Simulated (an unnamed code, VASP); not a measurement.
# Ta (Ta slab, plane (3, 1, 0)): VASP beside the unnamed code, part 2 of 3

Aim: how closely do two programs agree when they are given the same cell, functional and k mesh? Of the first pair: The structure shown is the start of the unnamed-code relaxation below; VASP solves that cell, so the two are compared at the walk's first step.

VASP 6.6.1 and the unnamed code.

So far: Set-up; the unnamed code: relaxation, PBE.

## 3. VASP: single point, PBE, start cell, pair 1

Level of this step: PBE; plane waves and PAW (Ta_pv) (VASP).

The same cell, functional, mesh and smearing now go to VASP, with its own data sets.

Lines of VASP's logs that name or quote its potential files are left out.

File INCAR:

```
SYSTEM = Ta
PREC = Accurate
ENCUT = 400
EDIFF = 1E-06
NELM = 120
ISMEAR = -1
SIGMA = 0.1
LREAL = .FALSE.
ALGO = Normal
GGA = PE
NBANDS = 129
LASPH = .TRUE.
LORBIT = 11
LWAVE = .FALSE.
LCHARG = .FALSE.
ISIF = 2
GGA_COMPAT = .FALSE.
KPAR = 4
```

File POSCAR:

```
Ta
1.0
    5.4766761838      0.0000000000      0.0000000000
    0.9957593061      3.1488674087      0.0000000000
    0.0000000000      0.0000000000     29.7985010762
Ta
19
Direct
    0.8000001971      0.5999998157      0.1677936748
    0.2000001824      0.8999998231      0.2028411088
    0.6000001918      0.1999998184      0.2378885428
    0.0000001441      0.4999998423      0.2729359936
    0.4000001414      0.7999998436      0.3079834444
    0.8000001388      0.0999998449      0.3430308784
    0.2000000910      0.3999998688      0.3780783124
    0.6000001005      0.6999998641      0.4131257464
    0.0000000689      0.9999998798      0.4481731804
    0.4000001414      0.2999998436      0.4832206312
    0.8000002139      0.5999998073      0.5182680820
    0.2000001824      0.8999998231      0.5533155160
    0.6000001918      0.1999998184      0.5883629500
    0.0000001441      0.4999998423      0.6234103840
    0.4000001414      0.7999998436      0.6584578180
    0.8000001388      0.0999998449      0.6935052688
    0.2000000910      0.3999998688      0.7285527196
    0.6000001005      0.6999998641      0.7636001536
    0.0000000857      0.9999998714      0.7986475876
```

File KPOINTS:

```
Automatic mesh
0
Gamma
7 7 1
0 0 0
```

PAW data sets: Ta_pv (PBE family, release 64).

Command:

```sh
mpirun -np 4 vasp_std
```

Numbers of over 12 decimals in the logs are rounded to 6 here.

The program printed:

```text
[banner, memory and clock lines left out]
running    4 mpi-ranks, on    1 nodes
 distrk:  each k-point on    1 cores,    4 groups
 distr:  one band on    1 cores,    1 groups

 POSCAR found type information on POSCAR Ta
 POSCAR found :  1 types and      19 ions
|                                                                             |
|               ----> ADVICE to this user running VASP <----                  |
|                                                                             |
|     You have a (more or less) 'large supercell' and for larger cells it     |
|     might be more efficient to use real-space projection operators.         |
|     Therefore, try LREAL= Auto in the INCAR file.                           |
|     Mind: For very accurate calculation, you might also keep the            |
|     reciprocal projection scheme (i.e. LREAL=.FALSE.).                      |
|                                                                             |

 LDA part: xc-table for (Slater+PW92), standard interpolation
 POSCAR, INCAR and KPOINTS ok, starting setup
 FFT: planning ... GRIDC
 FFT: planning ... GRID_SOFT
 FFT: planning ... GRID
 WAVECAR not read
 entering main loop
       N       E                     dE             d eps       ncg     rms          rms(c)
DAV:   1     0.195644626227E+04    0.19564E+04   -0.10402E+05  4912   0.131E+03
DAV:   2    -0.129259970173E+03   -0.20857E+04   -0.20240E+04  4624   0.426E+02
DAV:   3    -0.232241210504E+03   -0.10298E+03   -0.97933E+02  5408   0.820E+01
DAV:   4    -0.236665910767E+03   -0.44247E+01   -0.43434E+01  5416   0.153E+01
DAV:   5    -0.236845983149E+03   -0.18007E+00   -0.17921E+00  5616   0.266E+00    0.579E+01
DAV:   6    -0.575024906354E+03   -0.33818E+03   -0.22430E+03  6350   0.119E+02    0.748E+01
DAV:   7    -0.245114256686E+03    0.32991E+03   -0.40570E+03  5936   0.583E+01    0.517E+01
DAV:   8    -0.236372154751E+03    0.87421E+01   -0.51285E+02  5130   0.446E+01    0.217E+01
DAV:   9    -0.223630776864E+03    0.12741E+02   -0.10978E+02  5456   0.223E+01    0.140E+01
DAV:  10    -0.223188979419E+03    0.44180E+00   -0.24031E+01  5392   0.124E+01    0.117E+01
DAV:  11    -0.222834437086E+03    0.35454E+00   -0.40451E+00  5480   0.643E+00    0.113E+01
DAV:  12    -0.221715490793E+03    0.11189E+01   -0.10798E+00  5144   0.383E+00    0.940E+00
DAV:  13    -0.220904577150E+03    0.81091E+00   -0.34569E-01  5032   0.190E+00    0.768E+00
DAV:  14    -0.219942208499E+03    0.96237E+00   -0.50798E-01  4816   0.172E+00    0.520E+00
[...]
DAV:  24    -0.218900429517E+03   -0.16323E-02   -0.39142E-04  4624   0.643E-02    0.401E-02
DAV:  25    -0.218901051157E+03   -0.62164E-03   -0.18543E-04  4904   0.327E-02    0.147E-02
DAV:  26    -0.218901191433E+03   -0.14028E-03   -0.51014E-05  4600   0.247E-02    0.101E-02
DAV:  27    -0.218901232813E+03   -0.41380E-04   -0.16830E-05  3752   0.145E-02    0.861E-03
DAV:  28    -0.218901265290E+03   -0.32477E-04   -0.68724E-06  3680   0.596E-03    0.273E-03
DAV:  29    -0.218901273403E+03   -0.81133E-05   -0.16975E-06  3400   0.337E-03    0.199E-03
DAV:  30    -0.218901278005E+03   -0.46013E-05   -0.10329E-06  3256   0.176E-03    0.827E-04
DAV:  31    -0.218901278780E+03   -0.77551E-06   -0.30199E-07  3080   0.107E-03
   1 F= -.21890128E+03 E0= -.21849823E+03  d E =-.806089E+00
```

OUTCAR, selected parts (step 3):

```text
ion  position               nearest neighbor table
   1  0.800  0.600  0.168-   3 2.86   3 2.86   2 2.86   2 2.86   4 3.30   2 3.30
   2  0.200  0.900  0.203-   1 2.86   1 2.86   3 2.86   3 2.86   4 2.86   4 2.86   3 3.30   1 3.30
                             5 3.30
   3  0.600  0.200  0.238-   1 2.86   1 2.86   4 2.86   4 2.86   2 2.86   2 2.86   5 2.86   5 2.86
                             2 3.30   4 3.30   6 3.30
   4  0.000  0.500  0.273-   3 2.86   3 2.86   5 2.86   5 2.86   6 2.86   6 2.86   2 2.86   2 2.86
                             7 3.30   1 3.30   5 3.30   3 3.30
   5  0.400  0.800  0.308-   7 2.86   7 2.86   6 2.86   6 2.86   4 2.86   4 2.86   3 2.86   3 2.86
                             8 3.30   6 3.30   4 3.30   2 3.30
   6  0.800  0.100  0.343-   7 2.86   7 2.86   8 2.86   8 2.86   5 2.86   5 2.86   4 2.86   4 2.86
                             9 3.30   5 3.30   7 3.30   3 3.30
   7  0.200  0.400  0.378-   6 2.86   6 2.86   9 2.86   9 2.86   5 2.86   5 2.86   8 2.86   8 2.86
                             8 3.30   4 3.30  10 3.30   6 3.30
   8  0.600  0.700  0.413-   9 2.86   9 2.86   6 2.86   6 2.86   7 2.86   7 2.86  10 2.86  10 2.86
                             5 3.30   7 3.30   9 3.30  11 3.30
   9  0.000  1.000  0.448-   7 2.86   7 2.86   8 2.86   8 2.86  11 2.86  11 2.86  10 2.86  10 2.86
                             6 3.30  10 3.30   8 3.30  12 3.30
  10  0.400  0.300  0.483-  12 2.86  12 2.86   8 2.86   8 2.86  11 2.86   9 2.86   9 2.86  11 2.86
                            11 3.30   9 3.30  13 3.30   7 3.30
  11  0.800  0.600  0.518-  13 2.86  13 2.86  12 2.86  12 2.86   9 2.86   9 2.86  10 2.86  10 2.86
                            14 3.30  10 3.30  12 3.30   8 3.30
  12  0.200  0.900  0.553-  11 2.86  11 2.86  14 2.86  14 2.86  13 2.86  13 2.86  10 2.86  10 2.86
                            15 3.30  13 3.30  11 3.30   9 3.30
  13  0.600  0.200  0.588-  14 2.86  14 2.86  11 2.86  11 2.86  15 2.86  15 2.86  12 2.86  12 2.86
                            12 3.30  16 3.30  10 3.30  14 3.30
  14  0.000  0.500  0.623-  13 2.86  13 2.86  12 2.86  12 2.86  15 2.86  15 2.86  16 2.86  16 2.86
                            11 3.30  15 3.30  13 3.30  17 3.30
  15  0.400  0.800  0.658-  13 2.86  13 2.86  14 2.86  14 2.86  16 2.86  16 2.86  17 2.86  17 2.86
                            12 3.30  14 3.30  16 3.30  18 3.30
  16  0.800  0.100  0.694-  17 2.86  17 2.86  15 2.86  15 2.86  14 2.86  14 2.86  18 2.86  18 2.86
                            19 3.30  13 3.30  15 3.30  17 3.30
  17  0.200  0.400  0.729-  19 2.86  19 2.86  16 2.86  16 2.86  18 2.86  18 2.86  15 2.86  15 2.86
                            18 3.30  16 3.30  14 3.30
  18  0.600  0.700  0.764-  19 2.86  19 2.86  17 2.86  17 2.86  16 2.86  16 2.86  17 3.30  19 3.30
                            15 3.30
  19  0.000  1.000  0.799-  17 2.86  17 2.86  18 2.86  18 2.86  16 3.30  18 3.30

  LATTYP: Found a base centered orthorhombic cell.
 ALAT       =     3.3025599999
 B/A-ratio  =     3.1622776602
 C/A-ratio  =     9.0228492674

 Subroutine GETGRP returns: Found  4 space group operations
 (whereof  2 operations were pure point group operations)

The static configuration has the point symmetry C_1h.
 The point group associated with its full space group is C_2h.

 Found     16 irreducible k-points:

   k-points           NKPTS =     16   k-points in BZ     NKDIM =     16   number of bands    NBANDS=    129

   dimension x,y,z NGX =    36 NGY =   24 NGZ =  196
   dimension x,y,z NGXF=    72 NGYF=   48 NGZF=  392

   ENCUT  =  400.0 eV  29.40 Ry    5.42 a.u.   8.93  5.39 48.59*2*pi/ulx,y,z

   NELECT =     209.0000    total number of electrons

 k-points in reciprocal lattice and weights: Automatic mesh
   0.00000000  0.00000000  0.00000000       0.020
   0.14285714  0.00000000  0.00000000       0.041
   0.28571429 -0.00000000  0.00000000       0.041
   0.42857143  0.00000000  0.00000000       0.041
   0.00000000  0.14285714  0.00000000       0.082
   0.28571429  0.14285714  0.00000000       0.082
   0.42857143  0.14285714  0.00000000       0.082
  -0.42857143  0.14285714  0.00000000       0.041
   0.00000000  0.28571429  0.00000000       0.082
[...]
-0.42857143  0.42857143  0.00000000       0.082
  -0.28571429  0.42857143  0.00000000       0.041

 average (electrostatic) potential at core
       1 -40.4303       2 -39.9648       3 -39.4913       4 -39.4921       5 -39.4107
       6 -39.3645       7 -39.3684       8 -39.3655       9 -39.3637      10 -39.3688
      11 -39.3637      12 -39.3655      13 -39.3684      14 -39.3645      15 -39.4107
      16 -39.4921      17 -39.4912      18 -39.9648      19 -40.4303

 E-fermi :   2.5509

 k-point     1 :       0.0000    0.0000    0.0000
  band No.  band energies     occupation
    ...
     91       2.1928      1.94580
     92       2.3570      1.74854
     93       2.4826      1.32874
     94       2.5557      0.97628
     95       2.5856      0.82846
     96       2.6642      0.48729
     97       2.6647      0.48550
     98       2.6913      0.39431
     99       2.7578      0.22434
    100       2.8558      0.09049
    ...

 k-point     2 :       0.1429    0.0000    0.0000
  band No.  band energies     occupation
    ...
     93       2.2075      1.93752
     94       2.2692      1.88716
     95       2.3606      1.74060
     96       2.5922      0.79666
     97       2.5955      0.78078
     98       2.7321      0.28089
     99       2.7801      0.18367
    100       2.8827      0.06994
    101       2.9746      0.02850
    102       3.0559      0.01274
    ...

 k-point     3 :       0.2857   -0.0000    0.0000
  band No.  band energies     occupation
    ...
     94       2.2534      1.90286
     95       2.3830      1.68570
     96       2.5028      1.23601
     97       2.5706      0.90179
     98       2.6518      0.53435
     99       2.7459      0.24915
    100       2.7491      0.24229
    101       2.7982      0.15551
    102       2.8698      0.07917
    103       2.8834      0.06948
    ...

  Total       -3.0718371     -4.9665086     -1.0951097     -0.6657197     -0.3006487      0.9507378
  in kB       -9.5772960    -15.4844548     -3.4143055     -2.0755640     -0.9373548      2.9641863
  external PRESSURE =      -9.4920188 kB  Pullay stress =       0.0000000 kB

  energy-cutoff  :      400.00
  volume of cell :      513.88
      direct lattice vectors                 reciprocal lattice vectors
     5.476676184  0.000000000  0.000000000     0.182592501 -0.057740819  0.000000000
     0.995759306  3.148867409  0.000000000     0.000000000  0.317574502  0.000000000
     0.000000000  0.000000000 29.798501076     0.000000000  0.000000000  0.033558735

 POSITION                                       TOTAL-FORCE (eV/Angst)
 -----------------------------------------------------------------------------------
      4.97880      1.88932      5.00000         0.008060     -0.002549      1.666637
      1.99152      2.83398      6.04436        -0.497888      0.157446     -0.627626
      3.48516      0.62977      7.08872         0.579109     -0.183130     -0.953164
      0.49788      1.57443      8.13308        -0.039712      0.012558     -0.536853
      2.98728      2.51909      9.17744        -0.149077      0.047142      0.019531
      4.48092      0.31489     10.22181         0.062817     -0.019864      0.078298
      1.49364      1.25955     11.26617         0.059299     -0.018752     -0.013216
      3.98304      2.20421     12.31053        -0.020752      0.006562     -0.010649
      0.99576      3.14887     13.35489        -0.002898      0.000916     -0.017572
      2.48940      0.94466     14.39925        -0.000000      0.000000     -0.000000
      4.97880      1.88932     15.44361         0.002898     -0.000916      0.017572
      1.99152      2.83398     16.48797         0.020752     -0.006562      0.010649
      3.48516      0.62977     17.53233        -0.059299      0.018752      0.013216
      0.49788      1.57443     18.57669        -0.062817      0.019864     -0.078298
      2.98728      2.51909     19.62106         0.149077     -0.047142     -0.019531
      4.48092      0.31489     20.66542         0.039712     -0.012558      0.536853
      1.49364      1.25955     21.70978        -0.579109      0.183130      0.953164
      3.98304      2.20421     22.75414         0.497888     -0.157446      0.627626
      0.99576      3.14887     23.79850        -0.008060      0.002549     -1.666637
 -----------------------------------------------------------------------------------
    total drift:                                0.000611      0.001244     -0.000307

  FREE ENERGIE OF THE ION-ELECTRON SYSTEM (eV)
  ---------------------------------------------------
  free  energy   TOTEN  =      -218.9012787802 eV

  energy  without entropy=     -218.0951893785  energy(sigma->0) =     -218.49823408

 total charge
# of ion       s       p       d       tot
------------------------------------------
    1        0.385   6.041   2.306   8.732
    2        0.369   6.125   2.310   8.804
    3        0.374   6.165   2.388   8.927
    4        0.370   6.176   2.375   8.921
    5        0.371   6.172   2.389   8.932
    6        0.371   6.171   2.394   8.936
    7        0.372   6.171   2.391   8.934
    8        0.372   6.171   2.392   8.935
    9        0.372   6.171   2.393   8.936
   10        0.372   6.171   2.391   8.935
   11        0.372   6.171   2.393   8.936
   12        0.372   6.171   2.392   8.935
   13        0.372   6.171   2.391   8.934
   14        0.371   6.171   2.394   8.936
   15        0.371   6.172   2.389   8.932
   16        0.370   6.176   2.375   8.921
   17        0.374   6.165   2.388   8.927
   18        0.369   6.125   2.310   8.804
   19        0.385   6.041   2.306   8.732
--------------------------------------------------
tot          7.082 116.894  45.070 169.047

[... 3 further parts left out ...]
```

## 4. Differences

Known differences besides the potentials themselves: the data sets hold 247 valence electrons in the unnamed code (on its PAW soft_1 files) and 209 in VASP; the cutoff is 420 eV in the unnamed code and 400 eV in VASP. Total energies have different zeros and are not compared.

Forces on 7 of the 19 atoms, those with the largest forces and the largest differences (eV/Å; atoms numbered as in POSCAR):

| atom | unnamed code x, y, z | VASP x, y, z |
| --- | --- | --- |
| Ta1 | 0.007, -0.002, 1.667 | 0.008, -0.003, 1.667 |
| Ta2 | -0.493, 0.156, -0.624 | -0.498, 0.157, -0.628 |
| Ta3 | 0.577, -0.182, -0.944 | 0.579, -0.183, -0.953 |
| Ta16 | 0.042, -0.013, 0.532 | 0.040, -0.013, 0.537 |
| Ta17 | -0.577, 0.182, 0.944 | -0.579, 0.183, 0.953 |
| Ta18 | 0.493, -0.156, 0.624 | 0.498, -0.157, 0.628 |
| Ta19 | -0.007, 0.002, -1.667 | -0.008, 0.003, -1.667 |

The forces differ by 2.4 meV/Å r.m.s., which is 0.6 % of the r.m.s. force of 0.421 eV/Å (both taken over all components). Where the cell holds vacuum, a pressure given here is an average over it and none of the material.

## 5. The unnamed code: relaxation, PBE

This run makes the geometry at which the two programs are then compared.

The structure compared here is the end of the unnamed-code relaxation.

This is the run of step 2 again, met here at its other cell.

(Continued in part 3 of 3.)

[Lines on the potential files, build, host, timing and source positions are cut from VASP's logs without a mark.]

[Logs are printed without paths, hosts, clocks, repeated set-up lines and the standing remarks that a program may print on its own settings, such as how far it seeks lower states.]

[Hosts, paths, dates, database ids (printed as entryN), source tags and the programs' standing remarks are cut or masked in the printed files.]

[VASP runs that did not converge can be left out without a line of their own.]
